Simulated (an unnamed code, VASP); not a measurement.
# Mo2C in two plane-wave programs, part 2 of 2

Wanted: the spread between two codes on one cell, functional and k mesh. The cell is taken from a series of runs on this material, whose earlier steps may have relaxed, scaled, displaced or heated it; both programs get it as it stands.

VASP 6.6.1 and the unnamed code.

So far: Starting point; VASP: zone-centre phonons, PBEsol.

## (3) the unnamed code: zone-centre phonons, PBEsol

Level of this step: the unnamed code beside VASP: Kohn-Sham DFT, plane waves, PBEsol (unnamed code).

The unnamed code runs on its PAW soft_1 files.

The same cell, functional, mesh and smearing now go to the unnamed code, which takes its cutoff from its data sets.

Contents of input.yaml:

```yaml
crystal:
  lattice:
    - [2.959898927, 0.0, 0.0]
    - [-1.4799494635, 2.5120807102, 0.0]
    - [0.0, 0.0, 28.6]
  atoms:
    - { symbol: C, position: [0.0, 0.0, 0.3496503497] }
    - { symbol: Mo, position: [0.3346938563, 0.6693877126, 0.3914172019] }
    - { symbol: Mo, position: [0.6653061437, 0.3306122874, 0.3078834974] }
  periodic: [true, true, false]
kpoints:
  mp_grid: { grid: [18, 18, 1] }
hamiltonian:
  xc: pbesol
  pseudopotentials: { kind: paw, paw: { folder: soft_1 }, xc_functional: pbe }
scf:
  occupations: { method: methfessel_paxton, width: 0.2 }
output:
  eigenvalues: true
phonons:
  method: dfpt
```

Started as:

```bash
dft run input.yaml --threads 4 --pin off --max-ram 16384MiB --backend cpu --events-out ev --progress --plain --runs-dir out
```

Numbers of over 12 decimals in the logs are rounded to 6 here.

The log of the run:

```text
Warning: crystal.symmetry: narrowed to the stabiliser of the run's FFT grids — unitary ops 4 → 2. A phonons.method: dfpt run fills in the rows of the dynamical matrix that it does not solve by its symmetry operations, which is exact only for operations that map its FFT grids onto themselves: filled in by any other, the frequencies could depend on the order in which like atoms are typed, or, by more than the grids' own error, on where the crystal sits among the grids' points. Excluded: 2 operations. The run can therefore solve more perturbations, solve them on more k-points, or both, and cost more. [rest of the remark cut]
Engine: dft, aarch64-unknown-linux-gnu
Pseudopotentials: kind: paw
Pseudopotential: C, paw, valence charge 4, recommended cutoff 420 eV (normal), soft_1/C.paw
Pseudopotential: Mo, paw, valence charge 14, recommended cutoff 420 eV (normal), soft_1/Mo.paw
Functional definition: PBEsol
  exchange = pbesol_x
  correlation = pbesol_c
Crystal: 3 atoms, lattice volume = 212.655 Å³
Basis set: ecut = 420 eV, 4115 PW (Γ), exchange–correlation on 40×40×384 points (8 copies of the dense FFT grid, shifted against one another)
Bands: 20, of which v1, the nominal top of the filled ones, is band 16 counted from 1 (15 counted from 0)
Symmetry: 4 space group operations
k-points: 91 of 324 (irreducible under 2 space group operations, time reversal used)
Non-local potential: C, projectors of the file, l = 0: 2, l = 1: 2, l = 2: 1
Non-local potential: Mo, projectors of the file, l = 0: 3, l = 1: 2, l = 2: 2, l = 3: 1
PAW form: soft (Blöchl's): semilocal exchange-correlation on the pseudo side does not see the compensation charge
PAW frozen core: C, regenerated for the run's functional, and the local potential with it (the file was generated under x = pbe(κ = 0.804, μ = 0.219515), c = pbe(β = 0.066725))
PAW frozen core: Mo, regenerated for the run's functional, and the local potential with it (the file was generated under x = pbe(κ = 0.804, μ = 0.219515), c = pbe(β = 0.066725))
PAW one-centre angular grid: C, 110 points (default); XC on 64 Gauss nodes
PAW one-centre angular grid: Mo, 590 points (default); XC on 64 Gauss nodes
Initial density: superposition of atomic densities (neutral atoms: chi_scale 0, normalization atom)
Initial wavefunctions: pseudopotential atomic-orbital guess
Functional: x = pbesol(κ = 0.804, μ = 0.123457), c = pbesol(β = 0.046)
SCF iter   1: F=—  HF=-10044.131277 eV  |F-HF|=—  |Δ(HF+E_count)|=         —  Δρ=7.29e-2  dr2=2.19e1  ethr=3.10e-3  ⟨swp⟩=12.0  Hψ=33470  notcnv=0
automatic band count: the SCF goes on with 24 bands, as 20 were too few: they end inside the smearing window of the response
preconditioner: auto → LDOS  [metal: Δε(μ)=0.011 eV  Ē_g=9.261 eV  σ=0.200 eV  W_gap=0.04  n_scr=18 (ndim 8)  ℏωp=10.2 eV  f_vac=0.745  D(μ)=3.12/eV (n_scr^D=14)  β→1.0]
SCF iter   2: F=—  HF=-10039.716172 eV  |F-HF|=—  |Δ(HF+E_count)|=    4.42e0  S|Δr|=    0.00e0  Δρ=3.03e-2  dr2=2.66e0  ethr=3.10e-3  ⟨swp⟩=5.3  Hψ=7425  notcnv=0  defer=246
SCF iter   3: F=—  HF=-10039.194519 eV  |F-HF|=—  |Δ(HF+E_count)|=   5.22e-1  S|Δr|=    0.00e0  Δρ=8.80e-3  dr2=2.74e-1  ethr=3.10e-3  ⟨swp⟩=4.7  Hψ=6945  notcnv=0  defer=218
SCF iter   4: F=—  HF=-10039.113704 eV  |F-HF|=—  |Δ(HF+E_count)|=   8.08e-2  S|Δr|=    0.00e0  Δρ=1.81e-3  dr2=6.89e-3  ethr=8.58e-4  ⟨swp⟩=3.5  Hψ=5393  notcnv=0  defer=224
SCF iter   5: F=—  HF=-10039.115294 eV  |F-HF|=—  |Δ(HF+E_count)|=   1.59e-3  S|Δr|=    0.00e0  Δρ=4.82e-4  dr2=6.35e-4  ethr=2.15e-5  ⟨swp⟩=3.8  Hψ=4637  notcnv=0  defer=224
SCF iter   6: F=—  HF=-10039.115514 eV  |F-HF|=—  |Δ(HF+E_count)|=   2.20e-4  S|Δr|=    0.00e0  Δρ=1.16e-4  dr2=3.19e-5  ethr=1.98e-6  ⟨swp⟩=3.8  Hψ=3951  notcnv=0  defer=224
SCF iter   7: F=—  HF=-10039.115540 eV  |F-HF|=—  |Δ(HF+E_count)|=   2.56e-5  S|Δr|=    0.00e0  Δρ=3.58e-5  dr2=2.90e-6  ethr=9.96e-8  ⟨swp⟩=3.5  Hψ=4342  notcnv=0  defer=224
SCF iter   8: F=—  HF=-10039.115681 eV  |F-HF|=—  |Δ(HF+E_count)|=   1.41e-4  S|Δr|=    0.00e0  Δρ=8.67e-6  dr2=3.19e-7  ethr=9.06e-9  ⟨swp⟩=4.1  Hψ=4992  notcnv=0  defer=224
SCF iter   9: F=—  HF=-10039.115681 eV  |F-HF|=—  |Δ(HF+E_count)|=   1.04e-7  S|Δr|=    0.00e0  Δρ=3.39e-6  dr2=2.51e-8  ethr=9.96e-10  ⟨swp⟩=4.0  Hψ=4825  notcnv=0  defer=224
SCF iter  10: F=—  HF=-10039.115681 eV  |F-HF|=—  |Δ(HF+E_count)|=   1.80e-8  S|Δr|=    0.00e0  Δρ=4.60e-7  dr2=6.53e-10  ethr=7.84e-11  ⟨swp⟩=3.9  Hψ=4421  notcnv=0  defer=224
SCF iter  11: F=—  HF=-10039.115681 eV  |F-HF|=—  |Δ(HF+E_count)|=   3.44e-9  S|Δr|=    0.00e0  Δρ=8.33e-8  dr2=1.04e-11  ethr=1.00e-12  ⟨swp⟩=24.7  Hψ=25758  notcnv=0
SCF iter  12: F=-10039.115681 eV  HF=-10039.115681 eV  |F-HF|=1.82e-12  |Δ(HF+E_count)|=  1.11e-10  S|Δr|=    0.00e0  Δρ=2.65e-8  dr2=1.43e-12  ethr=1.00e-12  ⟨swp⟩=9.7  Hψ=12098  notcnv=0
SCF 1 converged in 12 iterations: F = -10039.115681 eV  dr2 = 1.43e-12
  greatest PAW one-centre occupation: 0.999 electrons in one spin orbital (limit 2), on the Mo atom at site 2 (counted from 0), in its partial waves of l = 0
DFPT response loops at Γ: preconditioner auto → none (partly filled bands, converged f_vac=0.752); β = 0.50; Broyden in place of MSR1
SCF converged after 12 iterations
Stability not checked: this state was not tested for a lower state beside it, because cold or Methfessel-Paxton smearing, or corrected tetrahedra, fill the levels in a way that the test cannot read (fill_not_monotonic; see scf.lower_state_search)
Free energy (F): -10039.115681 eV
Harris-Foulkes:  -10039.115681 eV  (|F-HF|=1.82e-12)
Internal energy: -10039.123285 eV  (E = F + TS)
E sigma→0 (E₀):  -10039.117582 eV
Entropy (-TS):   0.007603 eV (2.534 meV/atom)
Fermi energy:    -5.058823 eV
--- Per-component energies (eV) ---
  E_band       = -900.378026
  E_kinetic    = 931.420049
  E_local      = -73479.055663  (includes V_loc(G=0)·N_el)
  E_nonlocal   = 325.121901
  E_hartree    = 36073.029120
  E_xc         = -395.866700
  E_vxc        = -494.536787  (∫ρ·V_xc dr)
  E_paw        = -6404.716156  (= ΣΔE_a)
  E_vpaw       = -329.386014  (= ΣTr[D̂ρ^β])
  E_aug_tail   = 0.000126  (compensation charges beyond the density's cutoff)
  E_ewald      = 32910.504337
  E_core_change = 0.439700  (= ΣΔE_core)
  E_smearing   = 0.007603  (= −TS)
  E_closure    = 0.000000  (closes the sum)
  Σ components = -10039.115681   (vs F -10039.115681, Δ=0.00e0)
--- Band table (eV; the first three rows and the last of 91) ---
  k-point 0: bands = [... 12 lower, -7.4791, -6.4951, -6.1631, -5.7329, -5.6572, -4.7545, -4.6911, -3.8693, ... 4 higher]
  k-point 1: bands = [... 12 lower, -7.4473, -6.4132, -6.3652, -5.7810, -5.6022, -4.8254, -4.7462, -3.7773, ... 4 higher]
  k-point 2: bands = [... 12 lower, -7.3830, -6.7404, -6.1760, -6.0810, -5.4924, -4.9230, -4.6897, -3.5998, ... 4 higher]
  k-point 90: bands = [... 12 lower, -7.6289, -6.8669, -6.3469, -5.3956, -4.2349, -3.2965, -2.4016, -2.2762, ... 4 higher]
  ° read free of the cell's end (the report's vacuum.weakly_bound_levels)
--- Phonons (Γ-DFPT): 9 representative perturbations + reference, on 91 of 324 k-points (Σ response iterations 45) ---
  ASR residual: 4.334e-5 → 0.000e0 eV/Å²; symmetrization residual: 5.695e-6 eV/Å²
  The last average, over the group as it would stand without the narrowing to the FFT grids, took up to 1.615e-6 eV/Å² of the zone centre's force constants
  ASR residual per site (eV/Å²): 1.16e-5 4.21e-5 4.33e-5
  Γ frequencies (cm⁻¹): 0.00 0.00 0.00 155.72 164.86 207.69 630.14 644.92 683.76
  non-analytic LO–TO correction: not included (Born effective charges unavailable; polar crystals: no LO–TO splitting at Γ)
```

Wall time 1.7 min (4 threads of Arm Neoverse V2, shared host); peak memory 1.5 GiB.

In the SCF lines HF is the Harris–Foulkes energy and dr2 the Hartree energy of the density residual, in eV; the loop may stop once dr2 is under the threshold and the program's other checks hold. Hψ counts applications of the Hamiltonian.

## (4) Differences

Known differences besides the potentials themselves: the unnamed code cuts the interaction across the vacuum, VASP repeats the sheet without a dipole correction; the cutoff is 420 eV in the unnamed code and 600 eV in VASP; the unnamed code makes its cores anew for this functional, VASP keeps those of its PBE data sets. Total energies have different zeros and are not compared.

Compared:

```csv
quantity,unnamed code,VASP,difference
optical mode 1 (cm⁻¹),155.7,156.1,-0.26 %
optical mode 2 (cm⁻¹),164.9,165.1,-0.16 %
optical mode 3 (cm⁻¹),207.7,209.1,-0.65 %
optical mode 4 (cm⁻¹),630.1,630.8,-0.11 %
optical mode 5 (cm⁻¹),644.9,645.7,-0.11 %
optical mode 6 (cm⁻¹),683.8,684.2,-0.06 %
```

Modes are paired by rising frequency, not by their patterns, so a pair may set unlike modes beside each other; they are those without the splitting of longitudinal modes. Where the cell holds vacuum, a pressure given here is an average over it and none of the material.

## (5) Summary of results

| Property | Result |
| --- | --- |
| r.m.s. difference of the optical zone-centre modes, each program's sorted by frequency (zone-centre phonons, PBEsol) | 0.74 cm⁻¹ |
| difference in optical mode 3 (zone-centre phonons, PBEsol) | -0.7 % |

What this shows: The r.m.s. difference of the optical zone-centre modes, each program's sorted by frequency is 0.74 cm⁻¹ (zone-centre phonons, PBEsol). Among the rows given in per cent, the largest difference of the zone-centre phonons, PBEsol pair is in optical mode 3, -0.7 %. How closely two codes agree says nothing of how well the functional describes the real material.

[Lines on the potential files, build, host, timing and source positions are cut from VASP's logs without a mark.]

[Logs are printed without paths, hosts, clocks, repeated set-up lines and the standing remarks that a program may print on its own settings, such as how far it seeks lower states.]

[Hosts, paths, dates, database ids (printed as entryN), source tags and the programs' standing remarks are cut or masked in the printed files.]

[VASP runs that did not converge can be left out without a line of their own.]
